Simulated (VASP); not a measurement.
# BaNi2P2 with PBEsol + U: from relaxation to properties, part 7 of 13

Aim: relax BaNi2P2, then compute properties on the relaxed cell. Left out of this account: 1 further run (bands with PBEsol + U: it shows nothing beyond the runs told). The start is a computed cell from the Materials Project.

VASP 6.6.1, plane waves and PAW; the level of theory is named at each step.

Still holding for the runs below: This run allows spin, but its moments start at zero, where symmetry between the spins tends to hold them, although Ni can carry a moment. The k-mesh is coarse for a metal. A U on the itinerant d states of such a compound is hard to justify; it moves the bands at the Fermi level.

So far. Step 7 (The orders side by side): All patterns lost their moments. Runs that ended non-magnetic differ by up to 0.9 meV an atom among themselves, which is the error from the unlike meshes of the cells. The session goes on with moments started at or near zero. Step 8 (Relaxing cell and atoms (PBEsol + U)): It ends with a largest force of 0.004 eV/Å and a pressure of 0.00 GPa.

## (9) Second relaxation

Level of this step: PBEsol, DFT+U (Ni d 3 eV), zero-moment start; plane waves and PAW (Ba_sv, Ni, P) (VASP).

The basis stayed that of the start cell while the cell moved. A rerun from the cell reached resets it; the error of the finite cutoff stays.

The input, INCAR:

```
SYSTEM = BaNi2P2
PREC = Accurate
ENCUT = 400
EDIFF = 1E-06
NELM = 100
ISMEAR = 0
SIGMA = 0.05
LREAL = .FALSE.
ALGO = Normal
GGA = PS
NBANDS = 28
ISPIN = 2
MAGMOM = -0 -0 -0 -0 -0
LDAU = .TRUE.
LDAUTYPE = 2
LDAUL = -1 2 -1
LDAUU = 0 3 0
LDAUJ = 0 0 0
LDAUPRINT = 1
LASPH = .TRUE.
LMAXMIX = 4
LORBIT = 11
LWAVE = .FALSE.
LCHARG = .FALSE.
KPAR = 8
IBRION = 2
NSW = 60
ISIF = 3
EDIFFG = -0.01
```

The input, POSCAR:

```
BaNi2P2
1.0
   -3.8974368964      0.0000000000      0.0000000000
    0.0000000000      3.8974368964      0.0000000000
    1.9487184482     -1.9487184482     -5.8181375935
Ba Ni P
1 2 2
Direct
    0.0000000000      0.0000000000      0.0000000000
    0.7500000000      0.2500000000      0.5000000000
    0.2500000000      0.7500000000      0.5000000000
    0.3372548125      0.3372548125      0.6745096250
    0.6627451875      0.6627451875      0.3254903750
```

The input, KPOINTS:

```
Automatic mesh
0
Gamma
6 6 6
0 0 0
```

PAW data sets: Ba_sv, Ni and P (PBE family, release 64).

The run is started by

```bash
$ mpirun -np 8 vasp_std
```

The log of the run:

```text
[... set-up lines as in an earlier step ...]
 entering main loop
       N       E                     dE             d eps       ncg     rms          rms(c)
DAV:   1     0.260227317684E+03    0.26023E+03   -0.15282E+04  3360   0.125E+03
DAV:   2    -0.565475315717E+01   -0.26588E+03   -0.25539E+03  3460   0.297E+02
DAV:   3    -0.282636760367E+02   -0.22609E+02   -0.22084E+02  4060   0.103E+02
DAV:   4    -0.290416512765E+02   -0.77798E+00   -0.77213E+00  4628   0.176E+01
DAV:   5    -0.290643834396E+02   -0.22732E-01   -0.22710E-01  4472   0.278E+00    0.206E+01
DAV:   6    -0.344346200216E+02   -0.53702E+01   -0.74053E+01  4052   0.126E+02    0.263E+01
DAV:   7    -0.265038628707E+02    0.79308E+01   -0.21327E+01  4188   0.810E+01    0.594E+00
DAV:   8    -0.265170288206E+02   -0.13166E-01   -0.42374E+00  5220   0.215E+01    0.415E+00
DAV:   9    -0.264418462041E+02    0.75183E-01   -0.60123E-01  4892   0.100E+01    0.943E-01
DAV:  10    -0.264431254565E+02   -0.12793E-02   -0.28428E-02  3932   0.100E+00    0.507E-01
DAV:  11    -0.264432780567E+02   -0.15260E-03   -0.16863E-03  4852   0.309E-01    0.238E-01
DAV:  12    -0.264434158168E+02   -0.13776E-03   -0.51814E-04  4516   0.160E-01    0.556E-02
DAV:  13    -0.264434198856E+02   -0.40688E-05   -0.57084E-05  4024   0.642E-02    0.410E-02
DAV:  14    -0.264434152762E+02    0.46094E-05   -0.15369E-05  5108   0.361E-02    0.181E-02
DAV:  15    -0.264434143720E+02    0.90419E-06   -0.44654E-06  3664   0.128E-02
   1 F= -.26443414E+02 E0= -.26440644E+02  d E =-.264434E+02  mag=    -0.0000
 curvature:   0.00 expect dE= 0.000E+00 dE for cont linesearch  0.000E+00
 trial: gam= 0.00000 g(F)=  0.112E-05 g(S)=  0.141E-03 ort = 0.000E+00 (trialstep = 0.100E+01)
 search vector abs. value=  0.142E-03
 bond charge predicted
       N       E                     dE             d eps       ncg     rms          rms(c)
DAV:   1    -0.264454552339E+02   -0.20400E-02   -0.25016E-02  3656   0.195E+00    0.398E-01
DAV:   2    -0.264482162820E+02   -0.27610E-02   -0.39186E-02  4120   0.320E+00    0.554E-01
DAV:   3    -0.264435191660E+02    0.46971E-02   -0.16625E-02  4056   0.218E+00    0.712E-02
DAV:   4    -0.264434726259E+02    0.46540E-04   -0.77712E-04  3812   0.140E-01    0.384E-02
DAV:   5    -0.264434561186E+02    0.16507E-04   -0.53152E-05  4520   0.109E-01    0.142E-02
DAV:   6    -0.264434580962E+02   -0.19776E-05   -0.16574E-05  5216   0.246E-02    0.491E-03
DAV:   7    -0.264434575824E+02    0.51382E-06   -0.16951E-06  2468   0.948E-03
   2 F= -.26443458E+02 E0= -.26440677E+02  d E =-.432104E-04  mag=    -0.0000
[...]
3 F= -.26443463E+02 E0= -.26440686E+02  d E =-.490113E-04  mag=     0.0000
[...]
4 F= -.26443463E+02 E0= -.26440685E+02  d E =-.487689E-04  mag=    -0.0000
[...]
5 F= -.26443461E+02 E0= -.26440682E+02  d E =-.470259E-04  mag=    -0.0000
[...]
6 F= -.26443460E+02 E0= -.26440680E+02  d E =-.451893E-04  mag=     0.0000
[...]
7 F= -.26443494E+02 E0= -.26440703E+02  d E =-.341526E-04  mag=     0.0000
 trial-energy change:   -0.000034  1 .order   -0.000033   -0.000057   -0.000010
 step:   1.2146(harm=  1.2146)  dis= 0.00091  next Energy=   -26.443494 (dE=-0.347E-04)
 bond charge predicted
       N       E                     dE             d eps       ncg     rms          rms(c)
DAV:   1    -0.264435020006E+02   -0.82196E-05   -0.26367E-04  3672   0.110E-01    0.190E-02
DAV:   2    -0.264435031600E+02   -0.11595E-05   -0.58084E-05  4448   0.115E-01    0.213E-02
DAV:   3    -0.264434972895E+02    0.58705E-05   -0.25050E-05  4116   0.842E-02    0.702E-03
DAV:   4    -0.264434963001E+02    0.98939E-06   -0.20739E-06  2328   0.151E-02
   8 F= -.26443496E+02 E0= -.26440703E+02  d E =-.367388E-04  mag=     0.0000
 curvature:  -0.83 expect dE=-0.216E-04 dE for cont linesearch -0.238E-05
 trial: gam=-0.03847 g(F)=  0.419E-06 g(S)=  0.255E-04 ort = 0.149E-04 (trialstep = 0.104E+01)
 search vector abs. value=  0.248E-04
 reached required accuracy - stopping structural energy minimisation
```

Wall time 88 s (8 MPI ranks of AMD EPYC 7R43, shared host); peak memory 2.1 GiB.

Parts of OUTCAR (step 9):

```text
   ENCUT  =  400.0 eV  29.40 Ry    5.42 a.u.   6.36  6.36 10.50*2*pi/ulx,y,z

   NELECT =      40.0000    total number of electrons

atom =   2  type =  2  l = 2

 onsite density matrix

spin component  1

  0.9126  0.0000  0.0000 -0.0000 -0.0000
  0.0000  0.8605  0.0000 -0.0000  0.0000
  0.0000  0.0000  0.8824  0.0000  0.0000
 -0.0000 -0.0000  0.0000  0.8605 -0.0000
 -0.0000  0.0000  0.0000 -0.0000  0.8142

spin component  2

 occupancies and eigenvectors

  o =  0.8142  v =  0.0000  0.0000  0.0000  0.0000  0.0000  0.0000  0.0000 -0.0000 -0.0000 -1.0000      0.0000  0.0000  0.0000  0.0000  0.0000  0.0000  0.0000  0.0000  0.0000  0.0000
  o =  0.8142  v =  0.0000  0.0000 -0.0000  0.0000 -1.0000  0.0000  0.0000  0.0000  0.0000  0.0000      0.0000  0.0000  0.0000  0.0000  0.0000  0.0000  0.0000  0.0000  0.0000  0.0000
  o =  0.8605  v =  0.0000 -0.1354 -0.0000 -0.9908 -0.0000  0.0000  0.0000  0.0000  0.0000  0.0000      0.0000  0.0000  0.0000  0.0000  0.0000  0.0000  0.0000  0.0000  0.0000  0.0000
  o =  0.8605  v =  0.0000  0.9908  0.0000 -0.1354  0.0000  0.0000  0.0000  0.0000  0.0000  0.0000      0.0000  0.0000  0.0000  0.0000  0.0000  0.0000  0.0000  0.0000  0.0000  0.0000
  o =  0.8605  v =  0.0000  0.0000  0.0000  0.0000  0.0000  0.0000 -0.9911 -0.0000  0.1334 -0.0000      0.0000  0.0000  0.0000  0.0000  0.0000  0.0000  0.0000  0.0000  0.0000  0.0000
  o =  0.8605  v =  0.0000  0.0000  0.0000  0.0000  0.0000  0.0000  0.1334 -0.0000  0.9911 -0.0000      0.0000  0.0000  0.0000  0.0000  0.0000  0.0000  0.0000  0.0000  0.0000  0.0000
  o =  0.8824  v =  0.0000  0.0000  0.0000  0.0000  0.0000  0.0000  0.0000 -1.0000 -0.0000  0.0000      0.0000  0.0000  0.0000  0.0000  0.0000  0.0000  0.0000  0.0000  0.0000  0.0000
  o =  0.8824  v =  0.0000  0.0000 -1.0000  0.0000  0.0000  0.0000  0.0000  0.0000  0.0000  0.0000      0.0000  0.0000  0.0000  0.0000  0.0000  0.0000  0.0000  0.0000  0.0000  0.0000
  o =  0.9126  v =  0.0000  0.0000  0.0000  0.0000  0.0000  1.0000  0.0000  0.0000  0.0000  0.0000      0.0000  0.0000  0.0000  0.0000  0.0000  0.0000  0.0000  0.0000  0.0000  0.0000
  o =  0.9126  v =  1.0000  0.0000  0.0000  0.0000  0.0000  0.0000  0.0000  0.0000  0.0000  0.0000      0.0000  0.0000  0.0000  0.0000  0.0000  0.0000  0.0000  0.0000  0.0000  0.0000

atom =   3  type =  2  l = 2

 onsite density matrix

spin component  1

  0.9126 -0.0000  0.0000 -0.0000  0.0000
 -0.0000  0.8605 -0.0000 -0.0000  0.0000
  0.0000 -0.0000  0.8824 -0.0000  0.0000
 -0.0000 -0.0000 -0.0000  0.8605  0.0000
  0.0000  0.0000  0.0000  0.0000  0.8142

spin component  2

 occupancies and eigenvectors

  o =  0.8142  v =  0.0000  0.0000  0.0000  0.0000  0.0000  0.0000 -0.0000 -0.0000 -0.0000  1.0000      0.0000  0.0000  0.0000  0.0000  0.0000  0.0000  0.0000  0.0000  0.0000  0.0000
  o =  0.8142  v =  0.0000  0.0000 -0.0000 -0.0000  1.0000  0.0000  0.0000  0.0000  0.0000  0.0000      0.0000  0.0000  0.0000  0.0000  0.0000  0.0000  0.0000  0.0000  0.0000  0.0000
  o =  0.8605  v =  0.0000 -0.2034 -0.0000  0.9791  0.0000  0.0000  0.0000  0.0000  0.0000  0.0000      0.0000  0.0000  0.0000  0.0000  0.0000  0.0000  0.0000  0.0000  0.0000  0.0000
  o =  0.8605  v =  0.0000  0.9791 -0.0000  0.2034 -0.0000  0.0000  0.0000  0.0000  0.0000  0.0000      0.0000  0.0000  0.0000  0.0000  0.0000  0.0000  0.0000  0.0000  0.0000  0.0000
  o =  0.8605  v =  0.0000  0.0000  0.0000  0.0000  0.0000  0.0000 -0.0405 -0.0000  0.9992  0.0000      0.0000  0.0000  0.0000  0.0000  0.0000  0.0000  0.0000  0.0000  0.0000  0.0000
  o =  0.8605  v =  0.0000  0.0000  0.0000  0.0000  0.0000  0.0000  0.9992 -0.0000  0.0405  0.0000      0.0000  0.0000  0.0000  0.0000  0.0000  0.0000  0.0000  0.0000  0.0000  0.0000
  o =  0.8824  v =  0.0000  0.0000  0.0000  0.0000  0.0000  0.0000  0.0000  1.0000  0.0000  0.0000      0.0000  0.0000  0.0000  0.0000  0.0000  0.0000  0.0000  0.0000  0.0000  0.0000
  o =  0.8824  v =  0.0000 -0.0000  1.0000  0.0000  0.0000  0.0000  0.0000  0.0000  0.0000  0.0000      0.0000  0.0000  0.0000  0.0000  0.0000  0.0000  0.0000  0.0000  0.0000  0.0000
  o =  0.9126  v =  0.0000  0.0000  0.0000  0.0000  0.0000  1.0000  0.0000  0.0000  0.0000  0.0000      0.0000  0.0000  0.0000  0.0000  0.0000  0.0000  0.0000  0.0000  0.0000  0.0000
  o =  0.9126  v =  1.0000  0.0000  0.0000  0.0000  0.0000  0.0000  0.0000  0.0000  0.0000  0.0000      0.0000  0.0000  0.0000  0.0000  0.0000  0.0000  0.0000  0.0000  0.0000  0.0000

 E-fermi :   6.5378

 spin component 1
 k-point     1 :       0.0000    0.0000    0.0000
  band No.  band energies     occupation
    ...
     15       4.4828      1.00000
     16       4.7813      1.00000
     17       4.9996      1.00000
     18       4.9996      1.00000
     19       5.0284      1.00000
     20       6.9582      0.00000
     21       8.5612      0.00000
     22       8.5612      0.00000
     23       9.4472      0.00000
     24       9.7483      0.00000
    ...

 k-point     2 :       0.1667    0.0000    0.0000
  band No.  band energies     occupation
    ...
     15       4.3421      1.00000
     16       4.5670      1.00000
     17       4.6288      1.00000
     18       4.8967      1.00000
     19       5.6152      1.00000
     20       6.7850      0.00000
     21       8.1880      0.00000
     22       8.4899      0.00000
     23       8.9482      0.00000
     24      10.2231      0.00000
    ...

  Total        0.0356848      0.0356848      0.0095858      0.0000000      0.0000000      0.0000000
  in kB        0.6481136      0.6481136      0.1740995      0.0000000      0.0000000      0.0000000
  external PRESSURE =       0.4901089 kB  Pullay stress =       0.0000000 kB

 POSITION                                       TOTAL-FORCE (eV/Angst)
 -----------------------------------------------------------------------------------
     -0.00000      0.00000      0.00000         0.000000      0.000000      0.000000
     -1.94866      0.00000     -2.90390        -0.000000     -0.000000      0.000000
      0.00000      1.94866     -2.90390        -0.000000      0.000000      0.000000
      0.00000      0.00000     -3.91849         0.000000      0.000000     -0.002085
     -1.94866      1.94866     -1.88932         0.000000      0.000000      0.002085
 -----------------------------------------------------------------------------------
    total drift:                               -0.000000      0.000000     -0.000000

  FREE ENERGIE OF THE ION-ELECTRON SYSTEM (eV)
  ---------------------------------------------------
  free  energy   TOTEN  =       -26.4434963001 eV

  energy  without entropy=      -26.4379093805  energy(sigma->0) =      -26.44070284

 magnetization (x)
# of ion       s       p       d       tot
------------------------------------------
    1        0.000   0.000  -0.000   0.000
    2        0.000   0.000   0.000   0.000
    3        0.000   0.000   0.000   0.000
    4       -0.000  -0.000   0.000  -0.000
    5       -0.000  -0.000   0.000  -0.000
--------------------------------------------------
tot          0.000  -0.000   0.000   0.000

[... 4 parts as in an earlier step ...]

[... 13 further parts left out ...]
```

Relaxation path:

| step | energy less that of the first step (eV) | largest force (eV/Å) | pressure (GPa) | volume (Å³) |
| --- | --- | --- | --- | --- |
| 1 | 0.0000 | 0.0034 | -0.11 | 88.38 |
| 2 | 0.0000 | 0.0144 | 0.07 | 88.22 |
| 3 | 0.0000 | 0.0116 | 0.02 | 88.26 |
| 4 | 0.0000 | 0.0124 | 0.01 | 88.25 |
| 5 | 0.0000 | 0.0137 | -0.01 | 88.24 |
| 6 | 0.0000 | 0.0143 | 0.03 | 88.23 |
| 7 | -0.0001 | 0.0035 | 0.16 | 88.22 |
| 8 | -0.0001 | 0.0021 | 0.05 | 88.22 |

```
conventional cell, symmetrised  before   after  change
                         a (Å)   3.897   3.897  -0.0 %
                         b (Å)   3.897   3.897  -0.0 %
                         c (Å)  11.636  11.616  -0.2 %
              volume (Å³/atom)   17.68   17.64  -0.2 %
```

The relaxed structure:

```xyz
5
Lattice="-3.8973 0.0000 0.0000 0.0000 3.8973 0.0000 1.9487 -1.9487 -5.8078" Properties=species:S:1:pos:R:3 pbc="T T T"
Ba    0.0000    0.0000    0.0000
Ni   -1.9487    0.0000   -2.9039
Ni    0.0000    1.9487   -2.9039
P     0.0000    0.0000   -3.9185
P    -1.9487    1.9487   -1.8893
```

Numbers from this step:

* free energy (TOTEN): -26.44 eV
* energy at zero smearing: -26.44 eV
* Fermi energy: 6.538 eV
* pressure: 0.04901 GPa
* SCF cycles over all ionic steps: 49

It ends with a largest force of 0.002 eV/Å and a pressure of 0.05 GPa.

[end of part 7 of 13]

[Lines on the potential files, build, host, timing and source positions are cut from VASP's logs without a mark.]

[Logs are printed without paths, hosts, clocks, repeated set-up lines and the standing remarks that a program may print on its own settings, such as how far it seeks lower states.]

[Hosts, paths, dates, database ids (printed as entryN), source tags and the programs' standing remarks are cut or masked in the printed files.]

[A measured line is paired with the nearest computed mode of its activity, which favours agreement.]

[In band tables of VASP the shares of atoms and orbitals are scaled to a sum of 1 inside the atoms' spheres.]
